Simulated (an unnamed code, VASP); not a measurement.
## LuTi: VASP beside the unnamed code

POSCAR

```
LuTi
1.0
    3.6104154100      0.0000000000      0.0000000000
    0.0000000000      3.6104154100      0.0000000000
    0.0000000000      0.0000000000      3.6104154100
Lu Ti
1 1
Direct
    0.0000000000      0.0000000000      0.0000000000
    0.5000000000      0.5000000000      0.5000000000
```

Contents of INCAR.step1:

```
SYSTEM = LuTi
  PREC = Accurate
  ENCUT = 520
  ISMEAR = -1
  SIGMA = 0.1
  LREAL = .FALSE.
  LASPH = .TRUE.
  NELM = 100
  NBANDS = 26
  GGA = PE
  ALGO = Normal
  EDIFF = 1E-4
  LWAVE = .TRUE.
  LCHARG = .FALSE.
```

The input INCAR.step2:

```
SYSTEM = LuTi
  PREC = Accurate
  ENCUT = 520
  EDIFF = 1E-6
  ISMEAR = -1
  SIGMA = 0.1
  LREAL = .FALSE.
  LASPH = .TRUE.
  NELM = 100
  ALGO = Normal
  ISIF = 2
  LWAVE = .FALSE.
  LCHARG = .FALSE.
  METAGGA = R2SCAN
  LMIXTAU = .TRUE.
  NBANDS = 26
  ISTART = 1
```

KPOINTS

```
Automatic mesh
0
G
  9 9 9
  0 0 0
```

Input for the unnamed code:

```yaml
crystal:
  lattice:
    - [3.61041541, 0.0, 0.0]
    - [0.0, 3.61041541, 0.0]
    - [0.0, 0.0, 3.61041541]
  atoms:
    - { symbol: Lu, position: [0.0, 0.0, 0.0] }
    - { symbol: Ti, position: [0.5, 0.5, 0.5] }
  symmetry: { tolerance: 0.0003 }
kpoints:
  mp_grid: { grid: [9, 9, 9], shift: [0, 0, 0] }
  band_path:
    path:
      - [0.0, 0.0, 0.0]
      - [0.0, 0.5, 0.0]
      - [0.5, 0.5, 0.0]
      - [0.0, 0.0, 0.0]
      - [0.5, 0.5, 0.5]
      - [0.0, 0.5, 0.0]
      - [0.5, 0.5, 0.5]
      - [0.5, 0.5, 0.0]
    npoints: 8
magnetization:
  spin_polarized: false
scf:
  occupations: { method: fermi_dirac }
  lower_state_search: "off"
  max_iter: 200
hamiltonian:
  pseudopotentials: { kind: paw }
  xc: r2scan
basis:
  ecutwfc: 500
  fft_grid_basis: typed
output:
  forces: true
  stress: true
  eigenvalues: true
  bader: true
  populations: true
  elf: true
  write_potential: true
  volumetric_format: npy
  dos:
    e_range: [-12, 8]
    de: 0.05
    projected: { site_lists: { Lu: [Lu], Ti: [Ti] } }
checkpoint:
  read: saved_state
```

The cell was built by a generator and needn't be a form met in nature.

Alike in both runs: task single point; functional r2SCAN; k mesh 9 × 9 × 9; no spin polarisation.

|  | VASP | unnamed code |
| --- | --- | --- |
| version | VASP 6.6.1 | unnamed code |
| potentials or method | VASP PAW PBE potentials, release 64 (Lu, Ti_sv) | PAW plane waves |
| plane-wave cutoff (eV) | 520 | 500 |
| occupations | fermi-dirac, width 0.1 eV | fermi-dirac |
| valence electrons in the cell | 37 | 37 |

VASP gave:

```
pressure (GPa) : -1.8
```

Question: What did the unnamed code give for the same quantities?

Answer: Pressure (GPa): -2.2.

Caveats: the PAW data sets were made with another functional, which shifts forces and pressure a little (VASP). Spin-orbit coupling is left out, which matters for the levels of Lu.
